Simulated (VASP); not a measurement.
Shape and ions are relaxed at each volume.

Energy against volume of AlB₂ (AlB2 type). These are MS2 meta-GGA, VASP's PBE PAW potentials (set 64) (plane waves; VASP) values and carry that method's errors.

```tsv
V (Å³/atom)	E (eV/atom)
8.015	-8.08093
8.270	-8.09544
8.526	-8.10039
8.782	-8.09664
9.038	-8.08530
```

Fit a third-order Birch-Murnaghan equation of state.

```
Quantity                                       Result
---------------------------------------  ------------
volume per atom                          8.54 Å³/atom
bulk modulus                                  178 GPa
pressure derivative of the bulk modulus          2.82
```

The compound is AlB2 in the AlB2 type structure. It was relaxed first.
